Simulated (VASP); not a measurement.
Computed with PBEsol GGA, VASP's PBE PAW potentials (set 64) (plane waves; VASP 6.6.1).

Input for VASP

File POSCAR:
```
MnAs
1
    1.7858695866    -3.0932164180    -0.0000000000
    1.7858695866     3.0932164180     0.0000000000
    0.0000000000    -0.0000000000     5.3042847323
Mn As
2 2
Direct
  0.0000000000   0.0000000000   0.5000000000
  0.0000000000   0.0000000000   0.0000000000
  0.3333330000   0.6666670000   0.2500000000
  0.6666670000   0.3333330000   0.7500000000
```

**INCAR**
```
! general
SYSTEM  = MnAs
PREC    = Accurate
ENCUT   = 400
LREAL   = F
LASPH   = T

! electronic loop
EDIFF   = 1E-7
NELM    = 100
ALGO    = Normal
LMAXMIX = 4

! smearing
ISMEAR  = -5

! functional
GGA     = PS

! spin
ISPIN   = 2
MAGMOM  = 2*2.4 2*-0.1

! ions
ISIF    = 2

! output
LWAVE   = F
LCHARG  = T
LORBIT  = 11
NEDOS   = 601
```

KPOINTS:
```
Automatic mesh
0
Gamma
11 11 7
0 0 0
```

POTCAR, in this order: Mn_pv As (PBE.64 set). Program: vasp_std.

The run wrote:

OSZICAR:
```
       N       E                     dE             d eps       ncg     rms          rms(c)
DAV:   1     0.301848426083E+03    0.30185E+03   -0.17452E+04  6824   0.137E+03
DAV:   2    -0.158275167680E+02   -0.31768E+03   -0.30805E+03  6296   0.409E+02
DAV:   3    -0.331680710752E+02   -0.17341E+02   -0.16917E+02  7728   0.102E+02
DAV:   4    -0.334893862748E+02   -0.32132E+00   -0.32129E+00  6368   0.137E+01
DAV:   5    -0.334940333837E+02   -0.46471E-02   -0.46490E-02  7416   0.184E+00    0.199E+01
DAV:   6    -0.343549491097E+02   -0.86092E+00   -0.49358E+01  6872   0.718E+01    0.200E+01
DAV:   7    -0.305010160719E+02    0.38539E+01   -0.18992E+01  6544   0.490E+01    0.546E+00
DAV:   8    -0.305478677069E+02   -0.46852E-01   -0.11795E+00  6352   0.600E+00    0.287E+00
DAV:   9    -0.305273910554E+02    0.20477E-01   -0.14154E-01  6728   0.355E+00    0.863E-01
DAV:  10    -0.305277182051E+02   -0.32715E-03   -0.12645E-02  6504   0.750E-01    0.464E-01
DAV:  11    -0.305273732774E+02    0.34493E-03   -0.21743E-03  6984   0.436E-01    0.152E-01
DAV:  12    -0.305273846363E+02   -0.11359E-04   -0.31974E-04  7560   0.160E-01    0.439E-02
DAV:  13    -0.305273786523E+02    0.59840E-05   -0.44625E-05  6704   0.405E-02    0.147E-02
DAV:  14    -0.305273775666E+02    0.10857E-05   -0.73050E-06  6840   0.205E-02    0.778E-03
DAV:  15    -0.305273755401E+02    0.20266E-05   -0.53851E-07  6528   0.601E-03    0.223E-03
DAV:  16    -0.305273752845E+02    0.25553E-06   -0.17015E-07  3664   0.281E-03    0.109E-03
DAV:  17    -0.305273754769E+02   -0.19232E-06   -0.30074E-08  3120   0.114E-03    0.382E-04
DAV:  18    -0.305273755062E+02   -0.29327E-07   -0.40038E-09  3088   0.500E-04
   1 F= -.30527376E+02 E0= -.30527376E+02  d E =0.000000E+00  mag=     4.8216
```

File OUTCAR:
```
------------------------ aborting loop because EDIFF is reached ----------------------------------------
  FORCE on cell =-STRESS in cart. coord.  units (eV):
  Direction    XX          YY          ZZ          XY          YZ          ZX
  --------------------------------------------------------------------------------------
  Total        0.0695539      0.0695539      0.3838688     -0.0000000     -0.0000000     -0.0000000
  in kB        1.9015833      1.9015827     10.4948570     -0.0000000     -0.0000000     -0.0000000
  external PRESSURE =       4.7660076 kB  Pullay stress =       0.0000000 kB
  volume of cell :       58.60
      direct lattice vectors                 reciprocal lattice vectors
     1.785869587 -3.093216418  0.000000000     0.279975651 -0.161644041  0.000000000
     1.785869587  3.093216418  0.000000000     0.279975651  0.161644041  0.000000000
     0.000000000  0.000000000  5.304284732     0.000000000  0.000000000  0.188526833
 POSITION                                       TOTAL-FORCE (eV/Angst)
 -----------------------------------------------------------------------------------
      0.00000      0.00000      2.65214         0.000000     -0.000000      0.000000
      0.00000      0.00000      0.00000        -0.000000     -0.000000      0.000000
      1.78587      1.03107      1.32607        -0.000000      0.000000     -0.000000
      1.78587     -1.03107      3.97821         0.000000     -0.000000     -0.000000
 -----------------------------------------------------------------------------------
    total drift:                               -0.000000     -0.000000      0.000000
  FREE ENERGIE OF THE ION-ELECTRON SYSTEM (eV)
  ---------------------------------------------------
  free  energy   TOTEN  =       -30.5273755062 eV

  energy  without entropy=      -30.5273755062  energy(sigma->0) =      -30.52737551

 total charge

# of ion       s       p       d       tot
------------------------------------------
    1        0.316   6.313   5.204  11.833
    2        0.316   6.313   5.204  11.833
    3        1.210   1.566   0.081   2.857
    4        1.210   1.566   0.081   2.857
--------------------------------------------------
tot          3.053  15.757  10.569  29.379

 magnetization (x)

# of ion       s       p       d       tot
------------------------------------------
    1        0.026   0.024   2.404   2.454
    2        0.026   0.024   2.404   2.454
    3       -0.004  -0.092   0.006  -0.090
    4       -0.004  -0.092   0.006  -0.090
--------------------------------------------------
tot          0.044  -0.137   4.822   4.728
```
(Selected blocks of OUTCAR.)

For a metal the tetrahedron method with Blöchl corrections gives inexact stress and forces.

The compound is MnAs in the NiAs type structure. It was relaxed first, which changed the volume by -14 %. The run is ferromagnetic, and both its volume and its moment per Mn are well below those measured for ferromagnetic MnAs. A state of higher moment and larger volume may compete with it, so compare with a relaxation from larger starting moments.
